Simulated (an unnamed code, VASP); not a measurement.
# Cross-check of Sc2C (Sc2C MXene sheet) between VASP and the unnamed code, part 2 of 2

One calculation is typed for both programs; each brings its own data sets. How far apart do they land? The cell is taken from a series of runs on this material, whose earlier steps may have relaxed, scaled, displaced or heated it; both programs get it as it stands.

VASP 6.6.1 and the unnamed code.

So far: Set-up; VASP: zone-centre phonons, PBEsol.

**3. The unnamed code: zone-centre phonons, PBEsol**

Level of this step: the unnamed code beside VASP: Kohn-Sham DFT, plane waves, PBEsol (unnamed code).

The unnamed code runs on its default PAW (the set named soft_2) files.

The same cell, functional, mesh and smearing now go to the unnamed code, which takes its cutoff from its data sets.

input.yaml reads:

```yaml
crystal:
  lattice:
    - [3.2745485395, 0.0, 0.0]
    - [-1.6372742697, 2.8358422212, 0.0]
    - [0.0, 0.0, 28.40000008]
  atoms:
    - { symbol: Sc, position: [0.0, 0.0, 0.2268447868] }
    - { symbol: C, position: [0.3333333333, 0.6666666667, 0.2693661964] }
    - { symbol: Sc, position: [0.6666666667, 0.3333333333, 0.311887606] }
  periodic: [true, true, false]
kpoints:
  mp_grid: { grid: [6, 6, 1] }
hamiltonian:
  xc: pbesol
scf:
  occupations: { method: methfessel_paxton, width: 0.2 }
output:
  eigenvalues: true
phonons:
  method: dfpt
  qmesh: [2, 2, 1]
  temperatures: { t_max: 1000, t_step: 50 }
  qpath:
    path:
      - [0.0, 0.0, 0.0]
      - [0.5, 0.0, 0.0]
      - [0.33333333, 0.33333333, 0.0]
      - [0.0, 0.0, 0.0]
    npoints: 10
```

Run with:

```console
> dft run input.yaml --threads 4 --pin off --max-ram 16384MiB --backend cpu --events-out ev --progress --plain --runs-dir out
```

Numbers of over 12 decimals in the logs are rounded to 6 here.

Output:

```text
Warning: crystal.symmetry: narrowed to the stabiliser of the run's FFT grids — unitary ops 12 → 6. A phonons.method: dfpt run fills in the rows of the dynamical matrix that it does not solve by its symmetry operations, which is exact only for operations that map its FFT grids onto themselves: filled in by any other, the frequencies could depend on the order in which like atoms are typed, or, by more than the grids' own error, on where the crystal sits among the grids' points. Excluded: 6 operations. The run can therefore solve more perturbations, solve them on more k-points, or both, and cost more. [rest of the remark cut]
Engine: dft, aarch64-unknown-linux-gnu
Pseudopotentials: kind: paw
Pseudopotential: Sc, paw, valence charge 11, recommended cutoff 420 eV (normal), Sc.paw
Pseudopotential: C, paw, valence charge 4, recommended cutoff 420 eV (normal), C.paw
Functional definition: PBEsol
  exchange = pbesol_x
  correlation = pbesol_c
Crystal: 3 atoms, lattice volume = 263.725 Å³
Basis set: ecut = 420 eV, 5267 PW (Γ), exchange–correlation on 48×48×384 points (8 copies of the dense FFT grid, shifted against one another)
Bands: 17, of which v1, the nominal top of the filled ones, is band 13 counted from 1 (12 counted from 0)
Symmetry: 12 space group operations
k-points: 7 of 36 (irreducible under 6 space group operations, time reversal used)
Non-local potential: Sc, projectors of the file, l = 0: 3, l = 1: 2, l = 2: 3, l = 3: 1
Non-local potential: C, projectors of the file, l = 0: 2, l = 1: 2, l = 2: 1
PAW form: soft (Blöchl's): semilocal exchange-correlation on the pseudo side does not see the compensation charge
PAW frozen core: Sc, regenerated for the run's functional, and the local potential with it (the file was generated under x = pbe(κ = 0.804, μ = 0.219515), c = pbe(β = 0.066725))
PAW frozen core: C, regenerated for the run's functional, and the local potential with it (the file was generated under x = pbe(κ = 0.804, μ = 0.219515), c = pbe(β = 0.066725))
PAW one-centre angular grid: Sc, 590 points (default); XC on 64 Gauss nodes
PAW one-centre angular grid: C, 110 points (default); XC on 64 Gauss nodes
Initial density: superposition of atomic densities (neutral atoms: chi_scale 0, normalization atom), corrected by the library's trained network
Initial wavefunctions: pseudopotential atomic-orbital guess
Functional: x = pbesol(κ = 0.804, μ = 0.123457), c = pbesol(β = 0.046)
SCF iter   1: F=—  HF=-4469.616028 eV  |F-HF|=—  |Δ(HF+E_count)|=         —  Δρ=4.22e-3  dr2=1.19e-1  ethr=1.77e-3  ⟨swp⟩=7.6  Hψ=718  notcnv=0
preconditioner: auto → LDOS  [insulator: Δε(μ)=0.185 eV  Ē_g=4.781 eV  σ=0.200 eV  W_gap=0.61  n_scr=16 (ndim 8)  ℏωp=7.2 eV  f_vac=0.721  D(μ)=4.89/eV (n_scr^D=16)  ε∞_Penn≈3.3  β→1.0]
SCF iter   2: F=—  HF=-4469.605330 eV  |F-HF|=—  |Δ(HF+E_count)|=   1.07e-2  S|Δr|=    0.00e0  Δρ=3.21e-3  dr2=4.31e-2  ethr=4.57e-4  ⟨swp⟩=2.7  Hψ=248  notcnv=0
SCF iter   3: F=—  HF=-4469.601338 eV  |F-HF|=—  |Δ(HF+E_count)|=   3.99e-3  S|Δr|=    0.00e0  Δρ=5.75e-4  dr2=1.35e-3  ethr=1.66e-4  ⟨swp⟩=2.6  Hψ=174  notcnv=0
SCF iter   4: F=—  HF=-4469.601616 eV  |F-HF|=—  |Δ(HF+E_count)|=   2.78e-4  S|Δr|=    0.00e0  Δρ=1.72e-4  dr2=9.41e-5  ethr=5.18e-6  ⟨swp⟩=3.6  Hψ=258  notcnv=0
SCF iter   5: F=—  HF=-4469.601673 eV  |F-HF|=—  |Δ(HF+E_count)|=   5.64e-5  S|Δr|=    0.00e0  Δρ=8.77e-5  dr2=3.59e-5  ethr=3.62e-7  ⟨swp⟩=3.3  Hψ=247  notcnv=0
SCF iter   6: F=—  HF=-4469.601668 eV  |F-HF|=—  |Δ(HF+E_count)|=   4.30e-6  S|Δr|=    0.00e0  Δρ=2.11e-5  dr2=3.58e-6  ethr=1.38e-7  ⟨swp⟩=3.1  Hψ=229  notcnv=0
SCF iter   7: F=—  HF=-4469.601676 eV  |F-HF|=—  |Δ(HF+E_count)|=   7.35e-6  S|Δr|=    0.00e0  Δρ=7.15e-6  dr2=5.37e-7  ethr=1.38e-8  ⟨swp⟩=3.6  Hψ=230  notcnv=0
SCF iter   8: F=—  HF=-4469.601676 eV  |F-HF|=—  |Δ(HF+E_count)|=   2.38e-7  S|Δr|=    0.00e0  Δρ=3.79e-6  dr2=4.46e-8  ethr=2.07e-9  ⟨swp⟩=3.3  Hψ=235  notcnv=0
SCF iter   9: F=—  HF=-4469.601676 eV  |F-HF|=—  |Δ(HF+E_count)|=   6.76e-8  S|Δr|=    0.00e0  Δρ=2.41e-6  dr2=1.07e-8  ethr=1.71e-10  ⟨swp⟩=3.1  Hψ=249  notcnv=0
SCF iter  10: F=—  HF=-4469.601676 eV  |F-HF|=—  |Δ(HF+E_count)|=   7.36e-9  S|Δr|=    0.00e0  Δρ=5.85e-7  dr2=1.29e-9  ethr=4.13e-11  ⟨swp⟩=3.0  Hψ=244  notcnv=0
SCF iter  11: F=—  HF=-4469.601676 eV  |F-HF|=—  |Δ(HF+E_count)|=   5.40e-9  S|Δr|=    0.00e0  Δρ=1.75e-7  dr2=7.25e-11  ethr=4.97e-12  ⟨swp⟩=3.3  Hψ=244  notcnv=0
SCF iter  12: F=-4469.601676 eV  HF=-4469.601676 eV  |F-HF|=1.13e-10  |Δ(HF+E_count)|=  8.61e-10  S|Δr|=    0.00e0  Δρ=4.62e-8  dr2=5.63e-12  ethr=1.00e-12  ⟨swp⟩=12.7  Hψ=889  notcnv=0
SCF 1 converged in 12 iterations: F = -4469.601676 eV  dr2 = 5.63e-12
  greatest PAW one-centre occupation: 0.998 electrons in one spin orbital (limit 2), on the Sc atom at site 2 (counted from 0), in its partial waves of l = 0
phonons: the bands overlap, so this run is a metal and interpolates without the dipole-dipole term. If the crystal is really an insulator or semiconductor, its LO-TO splitting is missing
NSCF: frozen V_eff on 7 k-points
NSCF: frozen V_eff on 13 k-points
DFPT response loops at q = (0, 0, 0) (fractional): preconditioner auto → none (partly filled bands, converged f_vac=0.719); β = 0.50; Broyden in place of MSR1
NSCF: frozen V_eff on 26 k-points
DFPT response loops at q = (0, -0.5, 0) (fractional): mixed as the last ones told, above
SCF converged after 12 iterations
Stability not checked: this state was not tested for a lower state beside it, because cold or Methfessel-Paxton smearing, or corrected tetrahedra, fill the levels in a way that the test cannot read (fill_not_monotonic; see scf.lower_state_search)
Free energy (F): -4469.601676 eV
Harris-Foulkes:  -4469.601676 eV  (|F-HF|=1.13e-10)
Internal energy: -4469.591628 eV  (E = F + TS)
E sigma→0 (E₀):  -4469.599164 eV
Entropy (-TS):   -0.010048 eV (-3.349 meV/atom)
Fermi energy:    -4.170076 eV
--- Per-component energies (eV) ---
  E_band       = -670.116251
  E_kinetic    = 612.637395
  E_local      = -39266.502236  (includes V_loc(G=0)·N_el)
  E_nonlocal   = 194.637075
  E_hartree    = 19172.361290
  E_xc         = -255.066407
  E_vxc        = -317.374008  (∫ρ·V_xc dr)
  E_paw        = -1959.030565  (= ΣΔE_a)
  E_vpaw       = -238.237257  (= ΣTr[D̂ρ^β])
  E_aug_tail   = 0.000031  (compensation charges beyond the density's cutoff)
  E_ewald      = 17031.092638
  E_core_change = 0.279151  (= ΣΔE_core)
  E_smearing   = -0.010048  (= −TS)
  E_closure    = 0.000000  (closes the sum)
  Σ components = -4469.601676   (vs F -4469.601676, Δ=0.00e0)
--- Band table (eV; the first three rows and the last of 7) ---
  k-point 0: bands = [... 9 lower, -8.5692, -5.7962, -5.7962, -5.2070, -4.4833, -2.7695, -2.4956, -2.4956]
  k-point 1: bands = [... 9 lower, -8.0390, -6.6335, -5.7410, -4.6649, -4.3033, -3.2376, -2.5692, -2.1563]
  k-point 2: bands = [... 9 lower, -7.6780, -6.7616, -5.7426, -4.4281, -3.9951, -3.8221, -1.9017, -1.7906]
  k-point 6: bands = [... 9 lower, -7.0593, -7.0593, -6.2182, -3.5892, -3.5892, -3.5135, -2.3011, -1.2336]
--- Phonons (Γ-DFPT): 6 representative perturbations + reference (Σ response iterations 31) ---
  ASR residual: 6.926e-5 → 0.000e0 eV/Å²; symmetrization residual: 4.995e-6 eV/Å²
  The last average, over the group as it would stand without the narrowing to the FFT grids, took up to 1.042e-6 eV/Å² of the zone centre's force constants
  ASR residual per site (eV/Å²): 2.41e-5 6.93e-5 2.25e-5
  Γ frequencies (cm⁻¹): 0.00 0.00 0.00 215.65 215.65 274.81 282.33 500.44 500.44
--- Phonons (arbitrary-q DFPT): 2 irreducible q on the 2×2×1 mesh ---
  q = [0.0000, 0.0000, 0.0000] (star 1, of the zone-centre solve; hermiticity 1.02e-6, symmetrization 5.62e-11, taken by the last average 1.07e-7): -0.00 0.00 0.00 215.65 215.65 274.81 282.33 500.44 500.44
  q = [0.0000, -0.5000, 0.0000] (star 3, 9 solved perturbations on 13 of 36 k-point pairs; hermiticity 7.00e-7, symmetrization 1.30e-9, taken by the last average 1.29e-7): 150.43 194.56 205.85 206.16 253.61 276.67 415.45 482.29 571.15
  sum rule: each row above includes the acoustic sum rule's correction from the zone centre's row sums; it moved no ω² by more than (1.25 cm⁻¹)²
  mesh force constants: q→R imaginary residual 1.30e-17; ASR residual 6.926e-5 → 0.000e0 eV/Å²; symmetrization residual 1.243e-14 eV/Å²
  interpolated dispersion: 31 rows × 9 modes
  density of states and harmonic sums: on the 22×22×1 q-mesh, interpolated from the force constants of a 2×2×1 supercell (no non-analytic term)
  largest difference from the sums on the solved wave vectors: F 1.38e-1 eV, S 2.02e-4 and C_V 6.41e-5 eV/K
  zero-point energy: 0.162551 eV/cell   skipped modes (ω ≤ 0): 3   left out of the sums: 6.89e-4 of the cell's modes: C_V's classical limit lies that fraction below 3 k_B per atom; for a crystal, a wire or a layer, F and S can be off by more, and a phonons.interpolated_qmesh denser along its periods is the remedy for the sampling
```

It took 38 s on 4 threads of Arm Neoverse V1, shared host; peak memory 0.87 GiB.

**4. Comparison**

Known differences besides the potentials themselves: the unnamed code cuts the interaction across the vacuum, VASP repeats the sheet without a dipole correction; VASP's run holds the zone centre alone; the cutoff is 420 eV in the unnamed code and 600 eV in VASP; the unnamed code makes its cores anew for this functional, VASP keeps those of its PBE data sets. Total energies have different zeros and are not compared.

Compared:

| quantity | unnamed code | VASP | difference |
| --- | --- | --- | --- |
| optical mode 1 to 2 (cm⁻¹) | 215.7 | 216.8 | -0.52 % |
| optical mode 3 (cm⁻¹) | 274.8 | 279.0 | -1.51 % |
| optical mode 4 (cm⁻¹) | 282.3 | 283.3 | -0.36 % |
| optical mode 5 to 6 (cm⁻¹) | 500.4 | 504.1 | -0.73 % |

Modes are paired by rising frequency, not by their patterns, so a pair may set unlike modes beside each other; they are those without the splitting of longitudinal modes. Where the cell holds vacuum, a pressure given here is an average over it and none of the material.

**5. Outcome**

| Property | Result |
| --- | --- |
| r.m.s. difference of the optical zone-centre modes, each program's sorted by frequency (zone-centre phonons, PBEsol) | 2.8 cm⁻¹ |
| difference in optical mode 3 (zone-centre phonons, PBEsol) | -1.5 % |

The r.m.s. difference of the optical zone-centre modes, each program's sorted by frequency is 2.8 cm⁻¹ (zone-centre phonons, PBEsol). Among the rows given in per cent, the largest difference of the zone-centre phonons, PBEsol pair is in optical mode 3, -1.5 %. How closely two codes agree says nothing of how well the functional describes the real material.

[Lines on the potential files, build, host, timing and source positions are cut from VASP's logs without a mark.]

[Logs are printed without paths, hosts, clocks, repeated set-up lines and the standing remarks that a program may print on its own settings, such as how far it seeks lower states.]

[Hosts, paths, dates, database ids (printed as entryN), source tags and the programs' standing remarks are cut or masked in the printed files.]

[VASP runs that did not converge can be left out without a line of their own.]
